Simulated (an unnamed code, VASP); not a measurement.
# Cross-check of TiTe2 between VASP and the unnamed code

Aim: how closely do two programs agree when they are given the same cell, functional and k mesh? The cell is taken from a series of runs on this material, whose earlier steps may have relaxed, scaled, displaced or heated it; both programs get it as it stands.

Calculated with the unnamed code; plane waves, with VASP 6.6.1 beside it; PBE.

## 1. The structure

The cell holds 3 atoms: 1 Ti and 2 Te. Its edges and angles: a = 3.673 Å, b = 3.729 Å, c = 31.000 Å, α = 90.0°, β = 90.0°, γ = 119.5°. Vacuum lies along c.

Coordinates:

```
Ti Te
1.0
     3.67291    0.00000    0.00000
    -1.83646    3.24575    0.00000
     0.00000    0.00000   31.00000
Ti Te
1 2
Direct
  0.33566 0.67131 0.32258
  0.66551 0.33101 0.38058
  0.66551 0.33101 0.26458
```

## 2. VASP: zone-centre phonons, PBE, pair 1

Second derivatives magnify differences that forces hide, and they need a tight electronic threshold.

Lines of VASP's logs that name or quote its potential files are left out.

INCAR

```
SYSTEM = TiTe2
PREC = Accurate
ENCUT = 500
EDIFF = 1E-08
NELM = 120
ISMEAR = 0
SIGMA = 0.01
LREAL = .FALSE.
ALGO = Normal
GGA = PE
NBANDS = 18
LASPH = .TRUE.
LORBIT = 11
LWAVE = .FALSE.
LCHARG = .FALSE.
ISIF = 2
IBRION = 8
GGA_COMPAT = .FALSE.
NELMDL = -8
KPAR = 2
```

POSCAR

```
TiTe2
1.0
    3.6729112144      0.0000000000      0.0000000000
   -1.8364556072      3.2457494057      0.0000000000
    0.0000000000      0.0000000000     31.0000000000
Ti Te
1 2
Direct
    0.3356562825      0.6713125649      0.3225806452
    0.6655051921      0.3310103841      0.3805828190
    0.6655051921      0.3310103841      0.2645784713
```

KPOINTS

```
Automatic mesh
0
Gamma
12 12 1
0 0 0
```

Potentials, in the order of the species: Ti_sv and Te (PBE family, release 64).

Launch:

```bash
mpirun -np 2 vasp_std
```

Numbers of over 12 decimals in the logs are rounded to 6 here.

The log of the run:

```text
[banner, memory and clock lines left out]
running    2 mpi-ranks, on    1 nodes
 distrk:  each k-point on    1 cores,    2 groups
 distr:  one band on    1 cores,    1 groups

 POSCAR found type information on POSCAR TiTe
 POSCAR found :  2 types and       3 ions
 LDA part: xc-table for (Slater+PW92), standard interpolation
 POSCAR, INCAR and KPOINTS ok, starting setup
 FFT: planning ... GRIDC
 FFT: planning ... GRID_SOFT
 FFT: planning ... GRID
 WAVECAR not read
 entering main loop
       N       E                     dE             d eps       ncg     rms          rms(c)
DAV:   1     0.146660075476E+03    0.14666E+03   -0.99514E+03  1892   0.939E+02
DAV:   2     0.144658410372E+01   -0.14521E+03   -0.14276E+03  2068   0.219E+02
DAV:   3    -0.169641160978E+02   -0.18411E+02   -0.18271E+02  2880   0.710E+01
DAV:   4    -0.180437842065E+02   -0.10797E+01   -0.10749E+01  2112   0.167E+01
DAV:   5    -0.181508240918E+02   -0.10704E+00   -0.10695E+00  2384   0.415E+00
DAV:   6    -0.181519139976E+02   -0.10899E-02   -0.10897E-02  2128   0.522E-01
DAV:   7    -0.181519438442E+02   -0.29847E-04   -0.29846E-04  2386   0.822E-02
DAV:   8    -0.181519440976E+02   -0.25343E-06   -0.25336E-06  2160   0.812E-03    0.120E+01
DAV:   9    -0.186687490116E+02   -0.51680E+00   -0.40280E+01  1862   0.395E+01    0.168E+01
DAV:  10    -0.164450316008E+02    0.22237E+01   -0.48394E+01  2042   0.390E+01    0.661E+00
DAV:  11    -0.159795324757E+02    0.46550E+00   -0.14895E+00  1772   0.849E+00    0.299E+00
DAV:  12    -0.158870074234E+02    0.92525E-01   -0.10875E+00  2220   0.684E+00    0.159E+00
DAV:  13    -0.158817135448E+02    0.52939E-02   -0.27295E-01  1746   0.412E+00    0.944E-01
DAV:  14    -0.158733903487E+02    0.83232E-02   -0.60848E-02  1672   0.191E+00    0.243E-01
[...]
DAV:  26    -0.158733175291E+02   -0.85377E-06   -0.25616E-08  1620   0.902E-04    0.609E-04
DAV:  27    -0.158733195876E+02   -0.20585E-05   -0.56675E-08  1546   0.120E-03    0.540E-04
DAV:  28    -0.158733201278E+02   -0.54027E-06   -0.63255E-09  1460   0.387E-04    0.770E-04
DAV:  29    -0.158733206560E+02   -0.52817E-06   -0.40101E-09  1358   0.328E-04    0.224E-04
DAV:  30    -0.158733208124E+02   -0.15638E-06   -0.12110E-09  1412   0.255E-04    0.699E-05
DAV:  31    -0.158733208934E+02   -0.80970E-07   -0.10921E-10  1228   0.158E-04    0.300E-05
DAV:  32    -0.158733209104E+02   -0.17073E-07    0.68871E-10   934   0.636E-05    0.410E-05
DAV:  33    -0.158733209139E+02   -0.34738E-08    0.81449E-10   876   0.413E-05
   1 F= -.15873321E+02 E0= -.15873268E+02  d E =-.105681E-03
 Linear response reoptimize wavefunctions to high precision
DAV:   1    -0.158733209179E+02   -0.39777E-08    0.81212E-10  1138   0.324E-05
DAV:   2    -0.158733209178E+02    0.56389E-10    0.83818E-10   884   0.113E-05
 Linear response DOF=           6
 Linear response progress:
  Degree of freedom:   1/  6
       N       E                     dE             d eps       ncg     rms          rms(c)
RMM:   1    -0.739004922540E+00   -0.73900E+00    0.87720E+00  2700   0.131E+02
RMM:   2    -0.702401358282E+00    0.36604E-01   -0.35485E-01  4411   0.465E+00    0.205E-01
RMM:   3    -0.699927281976E+00    0.24741E-02   -0.21668E-02  4983   0.959E-01    0.108E-01
RMM:   4    -0.700343540496E+00   -0.41626E-03   -0.16387E-02  5641   0.474E-01    0.400E-02
RMM:   5    -0.701791854770E+00   -0.14483E-02   -0.95349E-04  5766   0.152E-01    0.182E-02
RMM:   6    -0.702425733393E+00   -0.63388E-03   -0.25490E-04  5565   0.692E-02    0.123E-02
RMM:   7    -0.702412065728E+00    0.13668E-04   -0.43961E-05  5685   0.332E-02    0.280E-03
RMM:   8    -0.702333596285E+00    0.78469E-04   -0.24484E-05  6225   0.152E-02    0.139E-03
RMM:   9    -0.702370231574E+00   -0.36635E-04   -0.29135E-05  6416   0.693E-03    0.275E-04
RMM:  10    -0.702371514784E+00   -0.12832E-05   -0.20727E-05  6531   0.345E-03    0.271E-04
RMM:  11    -0.702384392754E+00   -0.12878E-04   -0.96959E-06  5946   0.217E-03    0.918E-05
[...]
RMM:  20    -0.702383790713E+00   -0.28904E-06   -0.25477E-06  5541   0.328E-04    0.209E-05
RMM:  21    -0.702383646829E+00    0.14388E-06   -0.19001E-06  5371   0.304E-04    0.272E-05
RMM:  22    -0.702383778576E+00   -0.13175E-06   -0.18563E-06  5343   0.283E-04    0.235E-05
 first order change of Fermi-energy   0.12487E-02
 force on displaced ion       1 direction 1 :  -3.478  -0.004   0.000
 Linear response progress:
  Degree of freedom:   2/  6
       N       E                     dE             d eps       ncg     rms          rms(c)
RMM:   1    -0.738890390426E+00   -0.73889E+00    0.91184E+00  1567   0.132E+02
RMM:   2    -0.701479788733E+00    0.37411E-01   -0.35999E-01  2560   0.467E+00    0.204E-01
RMM:   3    -0.699034575021E+00    0.24452E-02   -0.21047E-02  2891   0.945E-01    0.108E-01
RMM:   4    -0.699494524719E+00   -0.45995E-03   -0.16777E-02  3188   0.491E-01    0.577E-02
RMM:   5    -0.700101275408E+00   -0.60675E-03   -0.96894E-04  3135   0.172E-01    0.371E-02
RMM:   6    -0.701318454610E+00   -0.12172E-02   -0.26735E-04  3123   0.795E-02    0.134E-02
RMM:   7    -0.701707315971E+00   -0.38886E-03   -0.45066E-05  3278   0.376E-02    0.691E-03
RMM:   8    -0.701490628676E+00    0.21669E-03   -0.13125E-05  3419   0.179E-02    0.139E-03
[...]
RMM:   8    -0.735979950003E+00    0.96937E-05   -0.39255E-05  3322   0.146E-02    0.163E-03
RMM:   9    -0.736006070488E+00   -0.26120E-04   -0.24002E-05  3457   0.789E-03    0.921E-04
RMM:  10    -0.736037066110E+00   -0.30996E-04   -0.16915E-05  3352   0.601E-03    0.569E-04
RMM:  11    -0.736036377482E+00    0.68863E-06   -0.13607E-05  3473   0.437E-03    0.291E-04
RMM:  12    -0.736029469031E+00    0.69085E-05   -0.11113E-05  3331   0.355E-03    0.111E-04
RMM:  13    -0.736027693051E+00    0.17760E-05   -0.93980E-06  3238   0.300E-03    0.949E-05
RMM:  14    -0.736029678874E+00   -0.19858E-05   -0.73204E-06  3458   0.245E-03    0.562E-05
RMM:  15    -0.736030786184E+00   -0.11073E-05   -0.59600E-06  3530   0.206E-03    0.107E-04
RMM:  16    -0.736030862306E+00   -0.76122E-07   -0.46741E-06  3605   0.172E-03    0.250E-04
RMM:  17    -0.736030898316E+00   -0.36010E-07   -0.36935E-06  3171   0.151E-03    0.303E-04
RMM:  18    -0.736031035401E+00   -0.13709E-06   -0.30983E-06  3292   0.139E-03    0.255E-04
RMM:  19    -0.736030775612E+00    0.25979E-06   -0.25900E-06  3393   0.115E-03    0.263E-04
 first order change of Fermi-energy   0.22081E-03
 force on displaced ion       1 direction 3 :  -0.000   0.010 -10.002
 Linear response progress:
  Degree of freedom:   4/  6
       N       E                     dE             d eps       ncg     rms          rms(c)
RMM:   1    -0.413405500020E-01   -0.41341E-01    0.13734E-02  6427   0.102E+00
RMM:   2    -0.404968057439E-01    0.84374E-03   -0.35067E-03  5485   0.319E-01    0.798E-02
RMM:   3    -0.407293920813E-01   -0.23259E-03   -0.75201E-04  6293   0.122E-01    0.447E-02
RMM:   4    -0.408258977676E-01   -0.96506E-04   -0.13841E-04  6761   0.484E-02    0.325E-02
RMM:   5    -0.410126106187E-01   -0.18671E-03   -0.45043E-05  5726   0.355E-02    0.381E-03
RMM:   6    -0.410108813863E-01    0.17292E-05   -0.12072E-05  6793   0.148E-02    0.328E-03
RMM:   7    -0.410069921591E-01    0.38892E-05   -0.32241E-06  6637   0.702E-03    0.148E-03
RMM:   8    -0.410070742189E-01   -0.82060E-07   -0.18178E-06  6530   0.380E-03    0.517E-04
RMM:   9    -0.410081310053E-01   -0.10568E-05   -0.31835E-07  7005   0.184E-03    0.294E-04
RMM:  10    -0.410082159681E-01   -0.84963E-07    0.73271E-07  7159   0.898E-04    0.141E-04
RMM:  11    -0.410082451386E-01   -0.29171E-07   -0.79845E-08  7087   0.452E-04    0.430E-05
RMM:  12    -0.410082396235E-01    0.55151E-08    0.34672E-07  7240   0.246E-04    0.197E-05
RMM:  13    -0.410082516830E-01   -0.12060E-07   -0.80831E-08  7214   0.130E-04    0.857E-06
RMM:  14    -0.410082478856E-01    0.37974E-08    0.88255E-08  7134   0.739E-05    0.425E-06
 first order change of Fermi-energy  -0.36199E-03
 force on displaced ion       2 direction 1 :  -1.609   0.017  -0.003
 Linear response progress:
  Degree of freedom:   5/  6
       N       E                     dE             d eps       ncg     rms          rms(c)
RMM:   1    -0.419355921783E-01   -0.41936E-01    0.15081E-02  3709   0.104E+00
RMM:   2    -0.409558187835E-01    0.97977E-03   -0.36739E-03  3204   0.321E-01    0.777E-02
RMM:   3    -0.411749766637E-01   -0.21916E-03   -0.75292E-04  3577   0.123E-01    0.426E-02
RMM:   4    -0.412678523878E-01   -0.92876E-04   -0.14527E-04  3849   0.521E-02    0.333E-02
RMM:   5    -0.414106925435E-01   -0.14284E-03   -0.39759E-05  3178   0.419E-02    0.216E-02
RMM:   6    -0.414439172860E-01   -0.33225E-04   -0.19828E-05  3194   0.335E-02    0.580E-03
RMM:   7    -0.414444052973E-01   -0.48801E-06   -0.76670E-06  3937   0.131E-02    0.377E-03
RMM:   8    -0.414406741283E-01    0.37312E-05   -0.20318E-06  4039   0.491E-03    0.110E-03
RMM:   9    -0.414399172331E-01    0.75690E-06   -0.90306E-07  4145   0.235E-03    0.325E-04
RMM:  10    -0.414400925553E-01   -0.17532E-06   -0.17919E-06  4133   0.112E-03    0.221E-04
RMM:  11    -0.414403982719E-01   -0.30572E-06    0.50243E-07  4142   0.610E-04    0.505E-05
RMM:  12    -0.414404537690E-01   -0.55497E-07   -0.27682E-07  4171   0.324E-04    0.272E-05
RMM:  13    -0.414405257978E-01   -0.72029E-07    0.19044E-07  4185   0.181E-04    0.180E-05
RMM:  14    -0.414405138927E-01    0.11905E-07   -0.45268E-08  4141   0.967E-05    0.775E-06
RMM:  15    -0.414405271719E-01   -0.13279E-07   -0.28778E-08  4032   0.574E-05    0.319E-06
RMM:  16    -0.414405178953E-01    0.92765E-08   -0.31525E-08  4102   0.309E-05    0.290E-06
 first order change of Fermi-energy   0.41179E+00
 force on displaced ion       2 direction 2 :   0.000  -2.181  -0.035
 Linear response progress:
  Degree of freedom:   6/  6
       N       E                     dE             d eps       ncg     rms          rms(c)
RMM:   1    -0.828570104801E-01   -0.82857E-01    0.36918E-02  3632   0.122E+00
RMM:   2    -0.816130751051E-01    0.12439E-02   -0.47470E-03  3374   0.340E-01    0.115E-01
RMM:   3    -0.818142229771E-01   -0.20115E-03   -0.99354E-04  3002   0.228E-01    0.129E-01
RMM:   4    -0.816243584086E-01    0.18986E-03   -0.41261E-04  2986   0.167E-01    0.506E-02
RMM:   5    -0.816539225235E-01   -0.29564E-04   -0.13402E-04  3763   0.624E-02    0.340E-02
RMM:   6    -0.816941389760E-01   -0.40216E-04   -0.32944E-05  3533   0.361E-02    0.114E-02
RMM:   7    -0.816946925442E-01   -0.55357E-06   -0.12462E-05  3809   0.183E-02    0.536E-03
RMM:   8    -0.816945654622E-01    0.12708E-06   -0.37762E-06  3951   0.935E-03    0.273E-03
RMM:   9    -0.816960235870E-01   -0.14581E-05   -0.18845E-06  3842   0.465E-03    0.645E-04
RMM:  10    -0.816967794100E-01   -0.75582E-06   -0.30874E-06  3987   0.209E-03    0.549E-04
RMM:  11    -0.816979879704E-01   -0.12086E-05    0.43892E-07  3883   0.115E-03    0.185E-04
RMM:  12    -0.816985108279E-01   -0.52286E-06   -0.56477E-08  3755   0.665E-04    0.992E-05
RMM:  13    -0.816991935249E-01   -0.68270E-06   -0.46928E-07  3653   0.447E-04    0.736E-05
RMM:  14    -0.816995331713E-01   -0.33965E-06   -0.33304E-07  3747   0.272E-04    0.578E-05
RMM:  15    -0.816997800152E-01   -0.24684E-06   -0.21946E-07  3742   0.172E-04    0.157E-05
RMM:  16    -0.816998071699E-01   -0.27155E-07    0.21649E-08  3830   0.112E-04    0.150E-05
RMM:  17    -0.816998218533E-01   -0.14683E-07   -0.61024E-08  3970   0.545E-05    0.100E-05
RMM:  18    -0.816998352108E-01   -0.13358E-07   -0.13843E-08  3692   0.429E-05    0.664E-06
RMM:  19    -0.816998324462E-01    0.27646E-08    0.30345E-09  3734   0.265E-05    0.530E-06
 first order change of Fermi-energy   0.41268E+00
 force on displaced ion       2 direction 3 :  -0.000   0.016  -7.614
 Linear response finished
```

From OUTCAR (step 2):

```text
ion  position               nearest neighbor table
   1  0.336  0.671  0.323-   2 2.80   3 2.80   2 2.80   2 2.80   3 2.80   3 2.80
   2  0.666  0.331  0.381-   1 2.80   1 2.80   1 2.80   3 3.60
   3  0.666  0.331  0.265-   1 2.80   1 2.80   1 2.80   2 3.60

  LATTYP: Found a base centered orthorhombic cell.
 ALAT       =     3.6729112144
 B/A-ratio  =     1.7673987833
 C/A-ratio  =     8.4401713492

 Subroutine GETGRP returns: Found  4 space group operations
 (whereof  2 operations were pure point group operations)

The static configuration has the point symmetry C_1h.
 The point group associated with its full space group is C_2v.

 Found     43 irreducible k-points:

   k-points           NKPTS =     43   k-points in BZ     NKDIM =     43   number of bands    NBANDS=     18

   dimension x,y,z NGX =    28 NGY =   28 NGZ =  240
   dimension x,y,z NGXF=    56 NGYF=   56 NGZF=  480

   ENCUT  =  500.0 eV  36.75 Ry    6.06 a.u.   6.70  6.80 56.52*2*pi/ulx,y,z

   NELECT =      24.0000    total number of electrons

 k-points in reciprocal lattice and weights: Automatic mesh
   0.00000000  0.00000000  0.00000000       0.007
   0.08333333  0.00000000  0.00000000       0.028
   0.16666667  0.00000000  0.00000000       0.028
   0.25000000  0.00000000  0.00000000       0.028
   0.33333333  0.00000000  0.00000000       0.028
   0.41666667  0.00000000  0.00000000       0.028
   0.50000000  0.00000000  0.00000000       0.014
   0.00000000  0.08333333  0.00000000       0.014
   0.08333333  0.08333333  0.00000000       0.028
[...]
0.16666667  0.41666667  0.00000000       0.014
   0.00000000  0.50000000  0.00000000       0.007

 average (electrostatic) potential at core
       1 -83.8664       2 -96.3714       3 -96.3714

  Total        0.7374971      0.2766471      0.0393145      0.0000000      0.0000000      0.0000000
  in kB        3.1973029      1.1993599      0.1704418      0.0000000      0.0000000      0.0000000
  external PRESSURE =       1.5223682 kB  Pullay stress =       0.0000000 kB

  energy-cutoff  :      500.00
  volume of cell :      369.56
      direct lattice vectors                 reciprocal lattice vectors
     3.672911214  0.000000000  0.000000000     0.272263592  0.154047629  0.000000000
    -1.836455607  3.245749406  0.000000000     0.000000000  0.308095258  0.000000000
     0.000000000  0.000000000 31.000000000     0.000000000  0.000000000  0.032258065

 POSITION                                       TOTAL-FORCE (eV/Angst)
 -----------------------------------------------------------------------------------
      0.00000      2.17891     10.00000         0.000000      0.000443      0.000000
      1.83646      1.07438     11.79807        -0.000000     -0.000221      0.014507
      1.83646      1.07438      8.20193        -0.000000     -0.000221     -0.014507
 -----------------------------------------------------------------------------------
    total drift:                               -0.000000      0.000673     -0.000020

 Eigenvectors and eigenvalues of the dynamical matrix
 ----------------------------------------------------

   1 f  =    7.787543 THz    48.930577 2PiTHz  259.764479 cm-1    32.206676 meV
             X         Y         Z           dx          dy          dz
      0.000000  2.178912 10.000000    -0.000000    0.000000    0.917536
      1.836456  1.074377 11.798067     0.000000    0.002379   -0.281172
      1.836456  1.074377  8.201933     0.000000   -0.002379   -0.281172

   2 f  =    5.341633 THz    33.562469 2PiTHz  178.177691 cm-1    22.091208 meV
             X         Y         Z           dx          dy          dz
      0.000000  2.178912 10.000000    -0.000000    0.908224    0.000000
      1.836456  1.074377 11.798067     0.000000   -0.293159   -0.040274
      1.836456  1.074377  8.201933     0.000000   -0.293159    0.040274

   3 f  =    4.590288 THz    28.841629 2PiTHz  153.115521 cm-1    18.983897 meV
             X         Y         Z           dx          dy          dz
      0.000000  2.178912 10.000000     0.917918    0.000000    0.000000
      1.836456  1.074377 11.798067    -0.280559   -0.000000    0.000000
      1.836456  1.074377  8.201933    -0.280559   -0.000000   -0.000000

   4 f  =    4.421632 THz    27.781936 2PiTHz  147.489781 cm-1    18.286394 meV
             X         Y         Z           dx          dy          dz
      0.000000  2.178912 10.000000    -0.000000    0.049475   -0.000000
      1.836456  1.074377 11.798067     0.000000   -0.020345    0.705948
      1.836456  1.074377  8.201933     0.000000   -0.020345   -0.705948

   5 f  =    1.855297 THz    11.657177 2PiTHz   61.886056 cm-1     7.672890 meV
             X         Y         Z           dx          dy          dz
      0.000000  2.178912 10.000000     0.000000   -0.000000    0.002946
      1.836456  1.074377 11.798067    -0.000000   -0.707103   -0.001176
      1.836456  1.074377  8.201933     0.000000    0.707103   -0.001176

   6 f  =    1.687067 THz    10.600156 2PiTHz   56.274503 cm-1     6.977146 meV
             X         Y         Z           dx          dy          dz
      0.000000  2.178912 10.000000     0.000000   -0.000000   -0.000000
      1.836456  1.074377 11.798067    -0.707107    0.000000   -0.000000
      1.836456  1.074377  8.201933     0.707107   -0.000000   -0.000000

   7 f/i=    0.001626 THz     0.010217 2PiTHz    0.054239 cm-1     0.006725 meV
             X         Y         Z           dx          dy          dz
      0.000000  2.178912 10.000000     0.000000    0.000000   -0.397641
      1.836456  1.074377 11.798067     0.000000    0.000251   -0.648800
      1.836456  1.074377  8.201933     0.000000   -0.000251   -0.648800

   8 f/i=    0.003476 THz     0.021838 2PiTHz    0.115932 cm-1     0.014374 meV
             X         Y         Z           dx          dy          dz
      0.000000  2.178912 10.000000     0.396770   -0.000000    0.000000
      1.836456  1.074377 11.798067     0.649066   -0.000000    0.000000
      1.836456  1.074377  8.201933     0.649066    0.000000    0.000000

   9 f/i=    0.108093 THz     0.679168 2PiTHz    3.605595 cm-1     0.447037 meV
             X         Y         Z           dx          dy          dz
      0.000000  2.178912 10.000000    -0.000000   -0.415549   -0.000000
      1.836456  1.074377 11.798067    -0.000000   -0.643151   -0.003974
      1.836456  1.074377  8.201933    -0.000000   -0.643151    0.003974

 ELASTIC MODULI CONTR FROM IONIC RELAXATION (kBar)
 Direction    XX          YY          ZZ          XY          YZ          ZX
 --------------------------------------------------------------------------------
 XX         -50.9541    -14.8961    -85.9727     -0.0000      0.0000     -0.0000
 YY         -14.8961    -32.2475    -87.8495      0.0000      0.0000      0.0000
 ZZ         -85.9727    -87.8495   -286.0733      0.0000      0.0000      0.0000
 XY          -0.0000      0.0000      0.0000    -26.8452      0.0000     -0.0000
 YZ           0.0000      0.0000      0.0000      0.0000    -50.2859     -0.0000
 ZX          -0.0000      0.0000      0.0000     -0.0000     -0.0000    -32.0330
 --------------------------------------------------------------------------------
```

[end of part 1 of 2]

[Lines on the potential files, build, host, timing and source positions are cut from VASP's logs without a mark.]

[Logs are printed without paths, hosts, clocks, repeated set-up lines and the standing remarks that a program may print on its own settings, such as how far it seeks lower states.]

[Hosts, paths, dates, database ids (printed as entryN), source tags and the programs' standing remarks are cut or masked in the printed files.]

[VASP runs that did not converge can be left out without a line of their own.]
